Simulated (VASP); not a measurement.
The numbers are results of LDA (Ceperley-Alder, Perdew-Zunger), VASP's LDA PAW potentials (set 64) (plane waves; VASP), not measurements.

VASP input:

POSCAR:
```
SnSb
6.0487460
  0.0000000000   0.4999999693   0.4999999693
  0.4999999693   0.0000000000   0.4999999693
  0.4999999693   0.4999999693   0.0000000000
Sn Sb
1 1
Cart
  0.4999999693   0.4999999693   0.4999999693
  0.4999999693   0.0000000000   0.4999999693
```

**INCAR**
```
ALGO  =  Normal
EDIFF  =  1E-7
ENCUT  =  400
ICHARG  =  11
ISMEAR  =  0
LASPH  =  .TRUE.
LCHARG  =  .FALSE.
LMAXMIX  =  4
LORBIT  =  11
LREAL  =  .FALSE.
LWAVE  =  .FALSE.
NELM  =  100
PREC  =  Accurate
SIGMA  =  0.05
SYSTEM  =  SnSb
```

### KPOINTS
```
k-points along high-symmetry lines
15
Line-mode
Reciprocal
  0.000000   0.000000   0.000000 ! GAMMA
  0.500000   0.000000   0.500000 ! X

  0.500000   0.000000   0.500000 ! X
  0.625000   0.250000   0.625000 ! U

  0.375000   0.375000   0.750000 ! K
  0.000000   0.000000   0.000000 ! GAMMA

  0.000000   0.000000   0.000000 ! GAMMA
  0.500000   0.500000   0.500000 ! L

  0.500000   0.500000   0.500000 ! L
  0.500000   0.250000   0.750000 ! W

  0.500000   0.250000   0.750000 ! W
  0.500000   0.000000   0.500000 ! X
```

POTCAR, in this order: Sn_d Sb (LDA.64 set). Program: vasp_std. Read from the step before: CHGCAR.

Output of the run:

OSZICAR:
```
       N       E                     dE             d eps       ncg     rms          rms(c)
DAV:   1     0.104410767660E+03    0.10441E+03   -0.79723E+03  2358   0.141E+03
DAV:   2    -0.114220608288E+01   -0.10555E+03   -0.10337E+03  2470   0.334E+02
DAV:   3    -0.911883478121E+01   -0.79766E+01   -0.76751E+01  2950   0.913E+01
DAV:   4    -0.931131077761E+01   -0.19248E+00   -0.19218E+00  2710   0.156E+01
DAV:   5    -0.931785852567E+01   -0.65477E-02   -0.65475E-02  3155   0.282E+00
DAV:   6    -0.931811776804E+01   -0.25924E-03   -0.25924E-03  3147   0.452E-01
DAV:   7    -0.931812182355E+01   -0.40555E-05   -0.40558E-05  3235   0.488E-02
DAV:   8    -0.931812186573E+01   -0.42180E-07   -0.42528E-07  2671   0.566E-03
   1 F= -.93181219E+01 E0= -.93174868E+01  d E =-.127010E-02
```

### OUTCAR
```
 val. band max:        7.4834696493   @ k =   0.2143   0.2143   0.4286

 cond. band min:       7.5456359892   @ k =   0.1071   0.1071   0.1071



 k-point     1 :       0.0000    0.0000    0.0000
  band No.  band energies     occupation
      1     -13.7872      2.00000
      2     -13.7872      2.00000
      3     -13.7681      2.00000
      4     -13.7681      2.00000
      5     -13.7681      2.00000
      6      -4.4313      2.00000
      7       5.3563      2.00000
      8       6.7753      2.00000
      9       6.7753      2.00000
     10       6.7753      2.00000
     11      12.2426      0.00000
     12      12.2426      0.00000
     13      12.2426      0.00000

 k-point     2 :       0.0357    0.0000    0.0357
  band No.  band energies     occupation
      1     -13.7876      2.00000
      2     -13.7871      2.00000
      3     -13.7682      2.00000
      4     -13.7679      2.00000
      5     -13.7679      2.00000
      6      -4.4114      2.00000
      7       5.1380      2.00000
      8       6.7325      2.00000
      9       6.7325      2.00000
     10       7.0414      2.00000
     11      11.9208      0.00000
     12      12.2546      0.00000
     13      12.2546      0.00000

 k-point     3 :       0.0714    0.0000    0.0714
  band No.  band energies     occupation
      1     -13.7887      2.00000
      2     -13.7868      2.00000
      3     -13.7685      2.00000
      4     -13.7673      2.00000
      5     -13.7673      2.00000
      6      -4.3515      2.00000
      7       4.7091      2.00000
      8       6.6110      2.00000
      9       6.6110      2.00000
     10       7.6115      0.00049
     11      11.1802      0.00000
     12      12.2981      0.00000
     13      12.2990      0.00000

 k-point     4 :       0.1071    0.0000    0.1071
  band No.  band energies     occupation
      1     -13.7904      2.00000
      2     -13.7863      2.00000
      3     -13.7689      2.00000
      4     -13.7663      2.00000
...
```

The density is held fixed in this step, so its total energy and stress have no physical meaning. Unless said otherwise, spin-orbit coupling is left out, though it shifts the bands of the heavy elements here.

The structure comes from a computed database's SnSb entry (Fm-3m); how it stands against other phases isn't given here. It was relaxed first. The electron count is odd and the run is not spin-polarised, which forces a metal.
